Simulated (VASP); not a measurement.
## SrZrO3 in VASP 6.6.1, single-point calculation

INCAR

```
LDAUU = 0 2.0 0
ISMEAR = -1
ENCUT = 520
LREAL = Auto
PREC = Accurate
LDAUJ = 0 0 0
GGA = PE
LCHARG = .FALSE.
NBANDS = 44
NELM = 120
ISIF = 2
LDAUL = -1 2 -1
SIGMA = 0.02
LDAU = .TRUE.
LWAVE = .FALSE.
LASPH = .TRUE.
LMAXMIX = 4
LDAUTYPE = 2
NSW = 0
IBRION = -1
EDIFF = 1E-7
```

KPOINTS

```
KPOINTS created by Atomic Simulation Environment
0
Gamma
6 6 6
0 0 0
```

POSCAR

```
Sr Zr O
 1.0000000000000000
     4.0647142430000001    0.0000000000000000    0.0000000000000000
     0.0000000000000000    4.0647142430000001    0.0000000000000000
     0.0000000000000000    0.0000000000000000    4.1878026655999996
 Sr  Zr  O
   1   1   3
Cartesian
  0.0000000000000000  0.0000000000000000  0.0000000000000000
  2.0323571215000000  2.0323571215000000  2.0939013327999998
  2.0323571215000000  2.0323571215000000  0.0000000000000000
  2.0323571215000000  0.0000000000000000  2.0939013327999998
  0.0000000000000000  2.0323571215000000  2.0939013327999998
```

The recommended PBE PAW datasets give the neutral cell 40 valence electrons.

Command

```
mpirun -np 1 vasp_std
```

OSZICAR

```
N       E                     dE             d eps       ncg     rms          rms(c)
DAV:   1     0.278505530583E+03    0.27851E+03   -0.20948E+04  3520   0.915E+02
DAV:   2    -0.300537215885E+02   -0.30856E+03   -0.29423E+03  4088   0.268E+02
DAV:   3    -0.472830368627E+02   -0.17229E+02   -0.17013E+02  5536   0.522E+01
DAV:   4    -0.476235319998E+02   -0.34050E+00   -0.33940E+00  4584   0.617E+00
DAV:   5    -0.476260264267E+02   -0.24944E-02   -0.24943E-02  4260   0.519E-01    0.335E+01
DAV:   6    -0.400926007272E+02    0.75334E+01   -0.16511E+01  4008   0.236E+01    0.157E+01
DAV:   7    -0.400048680120E+02    0.87733E-01   -0.12653E+00  4272   0.519E+00    0.113E+01
DAV:   8    -0.400024644835E+02    0.24035E-02   -0.33957E-01  4196   0.364E+00    0.345E+00
DAV:   9    -0.399843633783E+02    0.18101E-01   -0.46165E-02  3900   0.116E+00    0.380E-01
DAV:  10    -0.399848785173E+02   -0.51514E-03   -0.51409E-03  4404   0.438E-01    0.430E-01
DAV:  11    -0.399850235512E+02   -0.14503E-03   -0.67824E-04  4336   0.142E-01    0.584E-02
DAV:  12    -0.399850448992E+02   -0.21348E-04   -0.35811E-05  4104   0.358E-02    0.177E-02
DAV:  13    -0.399850521277E+02   -0.72285E-05   -0.89385E-06  4188   0.149E-02    0.795E-03
DAV:  14    -0.399850523493E+02   -0.22158E-06   -0.32194E-07  4432   0.269E-03    0.574E-03
DAV:  15    -0.399850525647E+02   -0.21546E-06   -0.50493E-07  3872   0.329E-03    0.108E-03
DAV:  16    -0.399850525507E+02    0.14001E-07   -0.14475E-08  2880   0.609E-04
   1 F= -.39985053E+02 E0= -.39985053E+02  d E =-.119133E-11
```

From OUTCAR

```
k-points           NKPTS =     40   k-points in BZ     NKDIM =     40   number of bands    NBANDS=     44

   NELECT =      40.0000    total number of electrons

   dimension x,y,z NGX =    30 NGY =   30 NGZ =   32
   dimension x,y,z NGXF=    60 NGYF=   60 NGZF=   64

  energy-cutoff  :      520.00
  volume of cell :       69.19
      direct lattice vectors                 reciprocal lattice vectors
     4.064714243  0.000000000  0.000000000     0.246019754  0.000000000  0.000000000
     0.000000000  4.064714243  0.000000000     0.000000000  0.246019754  0.000000000
     0.000000000  0.000000000  4.187802666     0.000000000  0.000000000  0.238788711

 k-points in reciprocal lattice and weights: KPOINTS created by Atomic Simulation Env
   0.00000000  0.00000000  0.00000000       0.005
   0.16666667  0.00000000  0.00000000       0.019
   0.33333333  0.00000000  0.00000000       0.019
   0.50000000  0.00000000  0.00000000       0.009
   0.16666667  0.16666667  0.00000000       0.019
   0.33333333  0.16666667  0.00000000       0.037
   0.50000000  0.16666667  0.00000000       0.019
   0.33333333  0.33333333  0.00000000       0.019
   ...

 E-fermi :   4.5559

 k-point     1 :       0.0000    0.0000    0.0000
  band No.  band energies     occupation
      1     -42.9770      2.00000
      2     -29.3337      2.00000
      3     -21.2148      2.00000
      4     -21.2148      2.00000
      5     -21.1608      2.00000
      6     -12.6463      2.00000
      7     -12.2759      2.00000
      8     -12.1167      2.00000
      9     -11.3067      2.00000
     10     -11.2797      2.00000
     11     -11.2797      2.00000
     12       2.1076      2.00000
     13       2.3049      2.00000
     14       2.3049      2.00000
     15       2.9424      2.00000
     16       3.0447      2.00000
     17       3.0447      2.00000
     18       3.7085      2.00000
     19       3.8069      2.00000
     20       3.8069      2.00000
     21       7.7332      0.00000
     22       7.7332      0.00000
     23       7.8674      0.00000
     24       8.8056      0.00000
     25       8.9417      0.00000
     26       9.1669      0.00000
     27      12.1500      0.00000
     28      12.4197      0.00000
     29      12.4695      0.00000
     30      12.4695      0.00000
     31      12.5548      0.00000
     32      18.7903      0.00000
     33      19.1661      0.00000
     34      19.1661      0.00000
     35      20.3037      0.00000
     36      22.5226      0.00000
     37      22.8342      0.00000
     38      22.9715      0.00000
     39      24.0594      0.00000
     40      24.6516      0.00000
     41      24.6516      0.00000
     42      27.2300      0.00000
     43      28.0541      0.00000
     44      28.0603      0.00000

 ...

  Total        6.1039838      6.1039838      2.2849642      0.0000000     -0.0000000      0.0000000
  in kB      141.3441068    141.3441068     52.9107280      0.0000000     -0.0000000      0.0000000
  external PRESSURE =     111.8663139 kB  Pullay stress =       0.0000000 kB

 POSITION                                       TOTAL-FORCE (eV/Angst)
 -----------------------------------------------------------------------------------
      0.00000      0.00000      0.00000         0.000000      0.000000      0.000000
      2.03236      2.03236      2.09390         0.000000      0.000000      0.000000
      2.03236      2.03236      0.00000         0.000000      0.000000      0.000000
      2.03236      0.00000      2.09390         0.000000      0.000000      0.000000
      0.00000      2.03236      2.09390         0.000000      0.000000      0.000000
 -----------------------------------------------------------------------------------
    total drift:                                0.000000      0.000000     -0.000000

  FREE ENERGIE OF THE ION-ELECTRON SYSTEM (eV)
  ---------------------------------------------------
  free  energy   TOTEN  =       -39.9850525507 eV

  energy  without entropy=      -39.9850525507  energy(sigma->0) =      -39.98505255
```

It converged. Results: gap between bands v and c on the k mesh 3.64 eV; least direct gap on the k mesh 3.93 eV; pressure 11.2 GPa. Band v is the last that the valence electrons fill when counted band by band, and c is the next.

On sound settings PBE gives a gap of 3.34 eV on its mesh and a pressure of 8.9 GPa for the intended cell.

The run took about 2.4 min on one core of a shared host (Intel Xeon Platinum 8488C) and held 0.21 GiB at most.
